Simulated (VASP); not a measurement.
Input:

```
CELL_PARAMETERS angstrom
      3.97569     0.00000     0.00000
      0.00000     3.97569     0.00000
      0.00000     0.00000     3.57213
ATOMIC_POSITIONS crystal
  Zn 0.50000 0.00000 0.04400
  Zn 0.00000 0.50000 0.95600
  O  0.00000 0.00000 0.00000
  O  0.50000 0.50000 0.00000
```

All values below come from r2SCAN meta-GGA with spin-orbit coupling, VASP's PBE PAW potentials (set 64) (plane waves; VASP 6.6.1). Run with 520 eV cut-off, 5×5×6 Γ-centred mesh, Gaussian smearing of 0.050 eV, potentials Zn O.

Task: The job: ZnO (relaxed from the litharge structure, space group P4/nmm), 4 atoms, r2SCAN+SOC, static run followed by bands along nine high-symmetry lines (5 k-points each), 520 eV, 5×5×6 Γ-centred mesh. Roughly how much core time does it take on a busy server core?

Result: About 20 core-minutes (one run on a shared machine, a rough figure). It had 24 irreducible k-points, 44 bands, up to 3068 plane-wave coefficients per band (both spinor components together) and 29 electronic steps.

The structure was generated: ZnO was put into the litharge type (P4/nmm), which need not be its known phase. It was relaxed first, which changed the volume by +33 %.
